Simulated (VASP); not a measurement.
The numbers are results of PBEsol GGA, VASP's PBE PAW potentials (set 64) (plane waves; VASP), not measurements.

Gaps are without spin-orbit coupling.

Problem. Order these relaxed crystals by band gap, smallest first: CuI, P6_3mc (186); Zn2SeS, P-4m2 (115); BN, F-43m (216); AlP, F-43m (216).

Solution. CuI, P6_3mc (186) (1.24 eV), AlP, F-43m (216) (1.45 eV), Zn2SeS, P-4m2 (115) (1.56 eV), BN, F-43m (216) (4.28 eV)
